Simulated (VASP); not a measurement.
# Cd3Ag (Pm-3m) in VASP: a series of runs

Cd3Ag is run at these levels: PBE; tasks: relaxation of cell and atoms.

Program: VASP 6.6.1. These are calculated values, not measurements. Logs are shortened: lines on timing, memory, paths and dates and some standing lists are left out, and cuts for length are marked.

**1. The cell of the first run**

Symmetry: Pm-3m, No. 221, cubic system. Conventional cell: a = 4.300 Å, b = 4.300 Å, c = 4.300 Å, α = 90.00°, β = 90.00°, γ = 90.00°. Within 4.0 Å of Ag (site symmetry m-3m) lie 12 Cd at 3.04 Å. Cd (site symmetry 4/mmm) has 4 Ag at 3.04 Å and 8 Cd at 3.04 Å within 4.0 Å.

**2. Relaxation of cell and atoms, PBE**

INCAR

```
ALGO     = Normal         # electronic algorithm
EDIFF    = 1E-7           # SCF threshold, eV
EDIFFG   = -0.03          # ionic threshold
ENCUT    = 500            # plane-wave cutoff, eV
GGA      = PE             # functional
GGA_COMPAT= F            
IBRION   = 2              # ionic algorithm
ISIF     = 3              # what is computed and relaxed
ISMEAR   = 1              # smearing method
LASPH    = T              # aspherical terms in the spheres
LCHARG   = F              # write CHGCAR
LREAL    = F              # projectors in reciprocal space
LWAVE    = F              # write WAVECAR
NELM     = 120            # most SCF steps
NELMIN   = 4            
NSW      = 50             # ionic steps
PREC     = Accurate       # precision mode
SIGMA    = 0.05           # smearing width, eV
```

KPOINTS

```
k-points
0
Gamma
  5 5 5
```

POSCAR

```
Cd3Ag
1.0
    4.3000000000      0.0000000000      0.0000000000
    0.0000000000      4.3000000000      0.0000000000
    0.0000000000      0.0000000000      4.3000000000
Ag Cd
1 3
Direct
    0.0000000000      0.0000000000      0.0000000000
    0.0000000000      0.5000000000      0.5000000000
    0.5000000000      0.0000000000      0.5000000000
    0.5000000000      0.5000000000      0.0000000000
```

Potentials or basis: VASP PAW PBE potentials, release 64 (Ag, Cd).

Launch:

```
> cat potpaw_PBE.64/Ag/POTCAR potpaw_PBE.64/Cd/POTCAR > POTCAR
> mpirun -np 1 vasp_std > vasp.out
```

OUTCAR:

```text
EDIFF = 1E-7
   EDIFFG = -0.03
   ENCUT = 500
   GGA = PE
   IBRION = 2
   ISIF = 3
   ISMEAR = 1
   LASPH = T
   LREAL = F
   NELM = 120
   NELMIN = 4
   NSW = 50
   PREC = Accurate

 ion  position               nearest neighbor table
   1  0.000  0.000  0.000-   2 3.04   3 3.04   4 3.04   2 3.04   3 3.04   2 3.04   4 3.04   2 3.04
                             3 3.04   4 3.04   3 3.04   4 3.04
   2  0.000  0.500  0.500-   1 3.04   3 3.04   4 3.04   1 3.04   4 3.04   1 3.04   3 3.04   1 3.04
                             3 3.04   4 3.04   4 3.04   3 3.04
   3  0.500  0.000  0.500-   1 3.04   2 3.04   4 3.04   1 3.04   4 3.04   2 3.04   4 3.04   4 3.04
                             1 3.04   2 3.04   1 3.04   2 3.04
   4  0.500  0.500  0.000-   1 3.04   2 3.04   3 3.04   2 3.04   3 3.04   1 3.04   3 3.04   3 3.04
                             1 3.04   2 3.04   2 3.04   1 3.04

  LATTYP: Found a simple cubic cell.
 ALAT       =     4.3000000000

  Lattice vectors:

 A1 = (   4.3000000000,   0.0000000000,   0.0000000000)
 A2 = (   0.0000000000,   4.3000000000,   0.0000000000)
 A3 = (   0.0000000000,   0.0000000000,   4.3000000000)

Analysis of symmetry for initial positions (statically):
=====================================================================
 Subroutine PRICEL returns:
 Original cell was already a primitive cell.

 Routine SETGRP: Setting up the symmetry group for a
 simple cubic supercell.

 Subroutine GETGRP returns: Found 48 space group operations
 (whereof 48 operations were pure point group operations)
 out of a pool of 48 trial point group operations.

The static configuration has the point symmetry O_h .

Analysis of symmetry for dynamics (positions and initial velocities):
=====================================================================
 Subroutine PRICEL returns:
 Original cell was already a primitive cell.

 Routine SETGRP: Setting up the symmetry group for a
 simple cubic supercell.

 Subroutine GETGRP returns: Found 48 space group operations
 (whereof 48 operations were pure point group operations)
 out of a pool of 48 trial point group operations.

The dynamic configuration has the point symmetry O_h .

 Subroutine INISYM returns: Found 48 space group operations
 (whereof 48 operations are pure point group operations),
 and found     1 'primitive' translations

----------------------------------------------------------------------------------------

                                     Primitive cell

  volume of cell :      79.5070

  direct lattice vectors                    reciprocal lattice vectors
     4.300000000  0.000000000  0.000000000     0.232558140  0.000000000  0.000000000
     0.000000000  4.300000000  0.000000000     0.000000000  0.232558140  0.000000000
     0.000000000  0.000000000  4.300000000     0.000000000  0.000000000  0.232558140

  length of vectors
     4.300000000  4.300000000  4.300000000     0.232558140  0.232558140  0.232558140

  position of ions in fractional coordinates (direct lattice)
     0.000000000  0.000000000  0.000000000
     0.000000000  0.500000000  0.500000000
     0.500000000  0.000000000  0.500000000
     0.500000000  0.500000000  0.000000000

  ion indices of the primitive-cell ions
   primitive index   ion index
                 1           1
                 2           2
                 3           3
                 4           4

----------------------------------------------------------------------------------------

 KPOINTS: k-points

Automatic generation of k-mesh.
 Grid dimensions read from file:
 generate k-points for:    5    5    5

 Generating k-lattice:

  Cartesian coordinates                     Fractional coordinates (reciprocal lattice)
     0.046511628  0.000000000  0.000000000     0.200000000  0.000000000  0.000000000
     0.000000000  0.046511628  0.000000000     0.000000000  0.200000000  0.000000000
     0.000000000  0.000000000  0.046511628     0.000000000  0.000000000  0.200000000

  Length of vectors
     0.046511628  0.046511628  0.046511628

  Shift w.r.t. Gamma in fractional coordinates (k-lattice)
     0.000000000  0.000000000  0.000000000

 Subroutine IBZKPT returns following result:
 ===========================================

 Found     10 irreducible k-points:

 Following reciprocal coordinates:
            Coordinates               Weight
  0.000000  0.000000  0.000000      1.000000
  0.200000  0.000000  0.000000      6.000000
  0.400000  0.000000  0.000000      6.000000
  0.200000  0.200000  0.000000     12.000000
  0.400000  0.200000  0.000000     24.000000
  0.400000  0.400000  0.000000     12.000000
  0.200000  0.200000  0.200000      8.000000
  0.400000  0.200000  0.200000     24.000000
  0.400000  0.400000  0.200000     24.000000
  0.400000  0.400000  0.400000      8.000000
   k-points           NKPTS =     10   k-points in BZ     NKDIM =     10   number of bands    NBANDS=     28
   number of dos      NEDOS =    301   number of ions     NIONS =      4
   total plane-waves  NPLWV =  32768
   dimension x,y,z NGX =    32 NGY =   32 NGZ =   32
   dimension x,y,z NGXF=    64 NGYF=   64 NGZF=   64
   ions per type =               1   3
   NGX,Y,Z   is equivalent  to a cutoff of  12.37, 12.37, 12.37 a.u.
   NGXF,Y,Z  is equivalent  to a cutoff of  24.74, 24.74, 24.74 a.u.
 SYSTEM =  unknown system
   PREC   = accura    normal or accurate (medium, high low for compatibility)
   ISTART =      0    job   : 0-new  1-cont  2-samecut
   ICHARG =      2    charge: 1-file 2-atom 10-const
   ISPIN  =      1    spin polarized calculation?
   LNONCOLLINEAR =      F non collinear calculations
   LSORBIT =      F    spin-orbit coupling
   LASPH  =      T    aspherical Exc in radial PAW
   ENCUT  =  500.0 eV  36.75 Ry    6.06 a.u.   7.84  7.84  7.84*2*pi/ulx,y,z
   NELM   =    120;   NELMIN=  4; NELMDL= -5     # of ELM steps
   EDIFF  = 0.1E-06   stopping-criterion for ELM
   LREAL  =      F    real-space projection
   EDIFFG = -.3E-01   stopping-criterion for IOM
   NSW    =     50    number of steps for IOM
   IBRION =      2    ionic relax: 0-MD 1-quasi-New 2-CG
   NFREE  =      1    steps in history (QN), initial steepest desc. (CG)
   ISIF   =      3    stress and relaxation
   ISYM   =      2    0-nonsym 1-usesym 2-fastsym
   POTIM  = 0.5000    time-step for ionic-motion
   TEBEG  =    0.0;   TEEND  =   0.0 temperature during run
   PSTRESS=    0.0 pullay stress
   NELECT =      47.0000    total number of electrons
   NUPDOWN=      -1.0000    fix difference up-down
   EMIN   =  10.00;   EMAX   =-10.00  energy-range for DOS
   EFERMI =   0.00;   METHOD = LEGACY
   ISMEAR =     1;   SIGMA  =   0.05  broadening in eV -4-tet -1-fermi 0-gaus
   EFERMI_NEDOS =   21; number of points for ismear=-14 and -15
   IALGO  =     38    algorithm
   IMIX   =      4    mixing-type and parameters
     AMIX     =   0.40;   BMIX     =  1.00
     AMIX_MAG =   1.60;   BMIX_MAG =  1.00
  volume/ion in A,a.u.               =      19.88       134.13
  Fermi-wavevector in a.u.,A,eV,Ry     =   1.373954  2.596397 25.684409  1.887751
  Thomas-Fermi vector in A             =   2.499425
   LORBIT       =      0    0 simple, 1 ext, 2 COOP (PROOUT), +10 PAW based schemes
   GGA     = PE    functional components
   LHFCALC =     F    Hartree Fock is set to
   AEXX    =    0.0000 exact exchange contribution
   IVDW    =     0    specifies the selected vdW correction
   LEPSILON=     F    determine dielectric tensor
   LRPA    =     F    only Hartree local field effects (RPA)
 conjugate gradient relaxation of ions
 non-spin polarized calculation
 Methfessel and Paxton  Order N= 1 SIGMA  =   0.05
  energy-cutoff  :      500.00
  volume of cell :       79.51
 maximum number of plane-waves:      2030
 NGX is ok and might be reduce to    32
   NGX = 15   NGY = 15   NGZ = 15

--------------------------------------- Ionic step        1  -------------------------------------------

 number of electron      46.9999963 magnetization

 Free energy of the ion-electron system (eV)
  ---------------------------------------------------
  ext. energy  EPLUGINS =         0.00000000
  ---------------------------------------------------
  free energy    TOTEN  =        -5.01983067 eV

  energy without entropy =       -5.01950433  energy(sigma->0) =       -5.01972189

------------------------ aborting loop because EDIFF is reached ----------------------------------------

  FORCE on cell =-STRESS in cart. coord.  units (eV):
  Direction    XX          YY          ZZ          XY          YZ          ZX
  --------------------------------------------------------------------------------------
  -------------------------------------------------------------------------------------
  Total        1.6511478      1.6511478      1.6511478     -0.0000000      0.0000000     -0.0000000
  in kB       33.2729397     33.2729397     33.2729397     -0.0000000      0.0000000     -0.0000000
  external PRESSURE =      33.2729397 kB  Pullay stress =       0.0000000 kB
[... 61 lines left out ...]
  energy  without entropy=       -5.0592724421  energy(sigma->0) =       -5.05938138

--------------------------------------- Ionic step        3  -------------------------------------------

 number of electron      46.9999988 magnetization

 Free energy of the ion-electron system (eV)
  ---------------------------------------------------
  ext. energy  EPLUGINS =         0.00000000
  ---------------------------------------------------
  free energy    TOTEN  =        -5.06055451 eV

  energy without entropy =       -5.06052078  energy(sigma->0) =       -5.06054326

 E-fermi :   3.6401     XC(G=0): -11.1822

 val. band max:        3.6153540949   @ k =   0.4000   0.2000   0.2000
 cond. band min:       4.1027489007   @ k =   0.4000   0.4000   0.4000
 fundamental gap:      0.4873948058
 Fermi energy:         3.6400954584

 k-point     1 :       0.0000    0.0000    0.0000
  band No.  band energies     occupation
      1      -5.8486      2.00000
      2      -5.7050      2.00000
      3      -5.7050      2.00000
      4      -5.7050      2.00000
      5      -5.4544      2.00000
      6      -5.4544      2.00000
[... 330 lines left out ...]
  FREE ENERGIE OF THE ION-ELECTRON SYSTEM (eV)
  ---------------------------------------------------
  free  energy   TOTEN  =        -5.0605545051 eV

  energy  without entropy=       -5.0605207765  energy(sigma->0) =       -5.06054326

 reached required accuracy - stopping structural energy minimisation
```

Wall time 75 s (1 thread of Intel Xeon 8259CL, shared host); peak memory 0.19 GiB.

What came out:

```
Free energy                           : -5.0606 eV
Relaxed volume                        : 20.91 Å³/atom
Relaxed cell                          : a = 4.373 Å, b = 4.373 Å, c = 4.373 Å, α = 90.00°, β = 90.00°, γ = 90.00°
Space group after relaxing (to 0.1 Å) : Pm-3m (No. 221)
Energy gained by relaxing             : 10.2 meV/atom
Ionic steps                           : 3
Pressure after relaxing               : 0.0 GPa
Band gap on the k mesh                : zero (an odd number of electrons rules out a gap without spin polarisation)
```

Step by step:
```csv
step,energy change (eV),largest force (eV/Å),pressure (GPa),volume (Å³)
1,0.0000,0.0000,3.33,79.51
2,-0.0396,0.0000,-0.49,84.35
3,-0.0407,0.0000,0.01,83.62
```

Final structure:
```
Ag Cd
1.0
     4.37295    0.00000    0.00000
     0.00000    4.37295    0.00000
     0.00000    0.00000    4.37295
Ag Cd
1 3
Cartesian
  0.0000 0.0000 0.0000
  0.0000 2.1865 2.1865
  2.1865 0.0000 2.1865
  2.1865 2.1865 0.0000
```

**3. Relaxation of cell and atoms, PBE**

This run uses another cell than the first one, of 20.82 Å³/atom.

INCAR

```
SYSTEM = Cd3Ag
PREC = Accurate
ENCUT = 500
EDIFF = 1E-7
ISMEAR = 1
SIGMA = 0.05
LREAL = .False.
LASPH = .True.
NELM = 120
ALGO = Normal
ISIF = 3
LWAVE = .False.
LCHARG = .False.
GGA = PE
IBRION = 2
NSW = 50
EDIFFG = -0.03
GGA_COMPAT = .False.
NELMIN = 4
```

KPOINTS

```
regular mesh
0
Gamma
  5 5 5
  0 0 0
```

POSCAR

```
Cd3Ag
1.0
    4.3672534246      0.0000000000      0.0000000000
    0.0000000000      4.3672534246      0.0000000000
    0.0000000000      0.0000000000      4.3672534246
Ag Cd
1 3
Direct
    0.0000000000      0.0000000000      0.0000000000
    0.0000000000      0.5000000000      0.5000000000
    0.5000000000      0.0000000000      0.5000000000
    0.5000000000      0.5000000000      0.0000000000
```

Potentials or basis: VASP PAW PBE potentials, release 64 (Ag, Cd).

Launch:

```
> cat potpaw_PBE.64/Ag/POTCAR potpaw_PBE.64/Cd/POTCAR > POTCAR
> mpirun -np 1 vasp_std > vasp.out
```

Run time: 46 s. Hardware: 1 thread of Intel Xeon 8259CL, shared host; peak memory 0.18 GiB.

The run converged. Its results:

```yaml
Free_energy: -5.0613 eV
Relaxed_volume: 20.93 Å³/atom
Relaxed_cell: a = 4.374 Å, b = 4.374 Å, c = 4.374 Å, α = 90.00°, β = 90.00°, γ = 90.00°
Space_group_after_relaxing_to_0.1_Å: Pm-3m (No. 221)
Energy_gained_by_relaxing: 0.1 meV/atom
Ionic_steps: 2
Pressure_after_relaxing: 0.0 GPa
Band_gap_on_the_k_mesh: zero (an odd number of electrons rules out a gap without spin polarisation)
```

Step by step:
| step | energy change (eV) | largest force (eV/Å) | pressure (GPa) | volume (Å³) |
| --- | --- | --- | --- | --- |
| 1 | 0.0000 | 0.0000 | 0.26 | 83.30 |
| 2 | -0.0003 | 0.0000 | -0.02 | 83.71 |

Final structure:
```
CELL_PARAMETERS angstrom
4.37443 0.00000 0.00000
0.00000 4.37443 0.00000
0.00000 0.00000 4.37443
ATOMIC_POSITIONS crystal
Ag 0.00000 0.00000 0.00000
Cd 0.00000 0.50000 0.50000
Cd 0.50000 0.00000 0.50000
Cd 0.50000 0.50000 0.00000
```

Levels at points of the mesh, in eV from the Fermi level:
| k point | band 20 | band 21 | band 22 | band 23 | band 24 | band 25 | band 26 | band 27 | band 28 |
| --- | --- | --- | --- | --- | --- | --- | --- | --- | --- |
| (0.00, 0.00, 0.00) | -4.14 | -4.14 | -0.09 | -0.09 | -0.09 | 2.48 | 2.48 | 3.12 | 7.52 |

The gap in the log of VASP goes by the Fermi energy; the results here count the filled bands.